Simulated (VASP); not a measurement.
Computed with PBE GGA, VASP's PBE PAW potentials (set 64) (plane waves; VASP).

VASP ran on this input.

POSCAR:
```
CoPt
3.70
  0.7270270270   0.0000000000   0.0000000000
  0.0000000000   0.7270270270   0.0000000000
  0.0000000000   0.0000000000   1.0000000000
Co Pt
1 1
Direct
  0.0000000000   0.0000000000   0.0000000000
  0.5000000000   0.5000000000   0.5000000000
```

KPOINTS:
```
Regular mesh
0
Gamma
 12 12 9
```

### INCAR
```
! general
SYSTEM =CoPt
PREC   =Accurate
ENCUT  =400   ! plane-wave cut-off (eV)
LREAL  =.FALSE.
LASPH  =.TRUE.   ! aspherical one-centre terms

! electronic loop
EDIFF  =1E-6
NELM   =100
ALGO   =VeryFast
LMAXMIX=6   ! l cut-off of mixed one-centre charges

! smearing
ISMEAR =1   ! Methfessel-Paxton
SIGMA  =0.1   ! width (eV)

! functional
GGA    =PE

! spin
ISPIN  =2
MAGMOM =2.0 0.0

! ions
ISIF   =2

! output
LWAVE  =.FALSE.
LCHARG =.FALSE.
LORBIT =10
```

POTCAR, in this order: Co Pt (PBE.64 set). Program: vasp_std.

Unless said otherwise, spin-orbit coupling is left out, though it shifts the bands of the heavy elements here.

Q: What does the run give for the energy per atom (σ→0), cell moment, pressure, band gap (on the k-mesh)?

A: 
| Item | Result |
|---|---|
| energy per atom (σ→0) | -642.0 kJ/mol-atom |
| cell moment | 2.27 μB |
| band gap (on the k-mesh) | none (metal, semimetal or under 0.01 eV) |
| pressure | 1.47 GPa |

**OSZICAR**
```
...
RMM:  17    -0.133077217749E+02    0.39659E-03   -0.14805E-03  9232   0.378E-01    0.362E-01
RMM:  18    -0.133073707440E+02    0.35103E-03   -0.52413E-04  8627   0.279E-01    0.157E-01
RMM:  19    -0.133073243842E+02    0.46360E-04   -0.11352E-04  8722   0.111E-01    0.772E-02
RMM:  20    -0.133073134109E+02    0.10973E-04   -0.29251E-05  9006   0.617E-02    0.470E-02
RMM:  21    -0.133072986706E+02    0.14740E-04   -0.10989E-05  8956   0.314E-02    0.227E-02
RMM:  22    -0.133073013021E+02   -0.26315E-05   -0.39887E-06  7126   0.193E-02    0.895E-03
RMM:  23    -0.133073009326E+02    0.36949E-06   -0.12650E-06  5126   0.133E-02
   1 F= -.13307301E+02 E0= -.13307023E+02  d E =-.833878E-03  mag=     2.2676
```

The compound is CoPt in the L1_0 structure. The cell was not relaxed at this level. The run is one of a series of settings (ALGO = VeryFast against the base run), some of them coarse on purpose.
